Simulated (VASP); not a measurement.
# YS (Fm-3m) in VASP: notebook, part 2 of 2

VASP 6.6.1. The steps go on from the part before.

### 3 Electric field gradients, r2SCAN (13.42 Å³/atom)

This run uses another cell than the first one, of 13.42 Å³/atom.

POSCAR

```
YS
1.0
    0.0000000000      2.3766569214      2.3766569214
    2.3766569214      0.0000000000      2.3766569214
    2.3766569214      2.3766569214      0.0000000000
Y S
1 1
Direct
    0.5000000000      0.5000000000      0.5000000000
    0.0000000000      0.0000000000      0.0000000000
```

INCAR.step1

```
SYSTEM = YS
ALGO = Normal
EDIFF = 1E-5
ENCUT = 440
GGA = PE
GGA_COMPAT = .FALSE.
ISMEAR = -1
LASPH = .TRUE.
LCHARG = .FALSE.
LREAL = .FALSE.
LWAVE = .TRUE.
NBANDS = 16
NELM = 120
PREC = Accurate
SIGMA = 0.03
```

INCAR.step2

```
SYSTEM = YS
ALGO = Normal
EDIFF = 1E-8
ENCUT = 440
GGA_COMPAT = .FALSE.
ISIF = 2
ISMEAR = -1
ISTART = 1
LASPH = .TRUE.
LCHARG = .FALSE.
LEFG = .TRUE.
LMIXTAU = .TRUE.
LREAL = .FALSE.
LWAVE = .FALSE.
METAGGA = R2SCAN
NBANDS = 16
NELM = 120
PREC = Accurate
SIGMA = 0.03
```

KPOINTS

```
k-points
0
G
  9 9 9
  0 0 0
```

Potentials or basis: VASP PAW PBE potentials, release 64 (Y_sv, S).

On the command line:

```sh
cat potpaw_PBE.64/Y_sv/POTCAR potpaw_PBE.64/S/POTCAR > POTCAR
cp INCAR.step1 INCAR
mpirun -np 1 vasp_std > vasp.out
cp INCAR.step2 INCAR
mpirun -np 1 vasp_std > vasp.out
```

OUTCAR:

```text
SYSTEM = YS
   EDIFF = 1E-8
   ENCUT = 440
   ISIF = 2
   ISMEAR = -1
   ISTART = 1
   LASPH = .TRUE.
   LREAL = .FALSE.
   METAGGA = R2SCAN
   NELM = 120
   PREC = Accurate

 ion  position               nearest neighbor table
   1  0.500  0.500  0.500-   2 2.38   2 2.38   2 2.38   2 2.38   2 2.38   2 2.38
   2  0.000  0.000  0.000-   1 2.38   1 2.38   1 2.38   1 2.38   1 2.38   1 2.38

  LATTYP: Found a face centered cubic cell.
 ALAT       =     4.7533138428

  Lattice vectors:

 A1 = (   0.0000000000,   2.3766569214,   2.3766569214)
 A2 = (   2.3766569214,   0.0000000000,   2.3766569214)
 A3 = (   2.3766569214,   2.3766569214,   0.0000000000)

Analysis of symmetry for initial positions (statically):
=====================================================================
 Subroutine PRICEL returns:
 Original cell was already a primitive cell.

 Routine SETGRP: Setting up the symmetry group for a
 face centered cubic supercell.

[... 644 lines left out ...]
      direct lattice vectors                 reciprocal lattice vectors
     0.000000000  2.376656921  2.376656921    -0.210379544  0.210379544  0.210379544
     2.376656921  0.000000000  2.376656921     0.210379544 -0.210379544  0.210379544
     2.376656921  2.376656921  0.000000000     0.210379544  0.210379544 -0.210379544

 POSITION                                       TOTAL-FORCE (eV/Angst)
 -----------------------------------------------------------------------------------
      2.37666      2.37666      2.37666         0.000000     -0.000000      0.000000
      0.00000      0.00000      0.00000        -0.000000      0.000000     -0.000000
 -----------------------------------------------------------------------------------
    total drift:                                0.000000     -0.000000      0.000000

  FREE ENERGIE OF THE ION-ELECTRON SYSTEM (eV)
  ---------------------------------------------------
  free  energy   TOTEN  =       -29.0906123371 eV

  energy  without entropy=      -29.0878038077  energy(sigma->0) =      -29.08920807

 Electric field gradients (V/A^2)
---------------------------------------------------------------------
 ion       V_xx      V_yy      V_zz      V_xy      V_xz      V_yz
---------------------------------------------------------------------
   1       0.000    -0.000     0.000     0.000     0.000     0.000
   2      -0.000    -0.000    -0.000     0.000     0.000     0.000
---------------------------------------------------------------------

 Electric field gradients after diagonalization (V/A^2)
 (convention: |V_zz| > |V_xx| > |V_yy|)
----------------------------------------------------------------------
 ion       V_xx      V_yy      V_zz     asymmetry (V_yy - V_xx)/ V_zz
----------------------------------------------------------------------
   1      -0.000    -0.000     0.000       0.000
   2      -0.000    -0.000     0.001       0.000
----------------------------------------------------------------------

           NMR quadrupolar parameters

 Cq : quadrupolar parameter    Cq=e*Q*V_zz/h
 eta: asymmetry parameters     (V_yy - V_xx)/ V_zz
 Q  : nuclear electric quadrupole moment in mb (millibarn)
----------------------------------------------------------------------
 ion       Cq(MHz)       eta       Q (mb)
----------------------------------------------------------------------
   1       0.000       0.000       1.000
   2       0.000       0.000       1.000
----------------------------------------------------------------------
```

OUTCAR.step1:

```text
SYSTEM = YS
   EDIFF = 1E-5
   ENCUT = 440
   GGA = PE
   ISMEAR = -1
   LASPH = .TRUE.
   LREAL = .FALSE.
[... 675 lines left out ...]
      2.37666      2.37666      2.37666         0.000000     -0.000000     -0.000000
      0.00000      0.00000      0.00000         0.000000      0.000000      0.000000
 -----------------------------------------------------------------------------------
    total drift:                                0.000000     -0.000000      0.000000

  FREE ENERGIE OF THE ION-ELECTRON SYSTEM (eV)
  ---------------------------------------------------
  free  energy   TOTEN  =       -11.0124824103 eV

  energy  without entropy=      -11.0098540332  energy(sigma->0) =      -11.01116822
```

OSZICAR.step1:

```text
N       E                     dE             d eps       ncg     rms          rms(c)
DAV:   1     0.622788732680E+02    0.62279E+02   -0.73017E+03  1120   0.889E+02
DAV:   2    -0.835676982552E+01   -0.70636E+02   -0.66163E+02  1520   0.211E+02
DAV:   3    -0.114354300182E+02   -0.30787E+01   -0.30543E+01  1456   0.371E+01
DAV:   4    -0.116086940608E+02   -0.17326E+00   -0.17324E+00  1488   0.674E+00
DAV:   5    -0.116103653078E+02   -0.16712E-02   -0.16712E-02  1384   0.680E-01    0.684E+01
DAV:   6    -0.110254426677E+02    0.58492E+00   -0.87334E-01  1448   0.687E+00    0.446E+01
DAV:   7    -0.110485896251E+02   -0.23147E-01   -0.59349E-01  1744   0.502E+00    0.345E+00
DAV:   8    -0.110121836181E+02    0.36406E-01   -0.14073E-01  1328   0.294E+00    0.641E-01
DAV:   9    -0.110125640265E+02   -0.38041E-03   -0.89490E-03  1240   0.716E-01    0.378E-01
DAV:  10    -0.110125187547E+02    0.45272E-04   -0.49432E-04  1424   0.162E-01    0.104E-01
DAV:  11    -0.110124839992E+02    0.34756E-04   -0.17693E-04  1448   0.108E-01    0.663E-02
DAV:  12    -0.110124824103E+02    0.15889E-05   -0.12856E-05  1112   0.323E-02
   1 F= -.11012482E+02 E0= -.11011168E+02  d E =-.262838E-02
```

Run time: 2.5 min. Hardware: 1 thread of Intel Xeon 8481C, shared host; peak memory 0.16 GiB.

What came out:

* Free energy: -29.0906 eV
* Pressure: 115.3 GPa
* Band gap on the k mesh: zero (an odd number of electrons rules out a gap without spin polarisation)
* Largest electric field gradient by atom: under 0.05 V/Å² on every atom

Caveat: the cell stands under pressure; the PAW data sets were made with another functional, which shifts forces and pressure a little; an odd number of electrons without spin polarisation forces a metal; a magnetic or distorted state may lie lower.
